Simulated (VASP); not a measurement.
Here is the system:

```
CELL_PARAMETERS angstrom
      0.00000     1.79502     1.75805
      1.80960     0.00000     1.75805
      1.80960     1.79502     0.00000
ATOMIC_POSITIONS crystal
  B  0.00000 0.00000 0.00000
  N  0.23796 0.26204 0.26204
```

Computed with PBE GGA, VASP's PBE PAW potentials (set 64) (plane waves; VASP). Run with 520 eV cut-off, 11×11×11 Γ-centred mesh, Gaussian smearing of 0.050 eV, potentials B N.

**Question.** Estimate the energy per atom (σ→0), pressure.

**Answer.** 
The energy per atom (σ→0) is -839.0 kJ/mol of atoms and the pressure is 17.64 GPa.

Only differences to runs with the same potentials and settings are physical.

The compound is BN in the zinc blende structure. The cell was not relaxed at this level, atoms are displaced from their ideal sites.
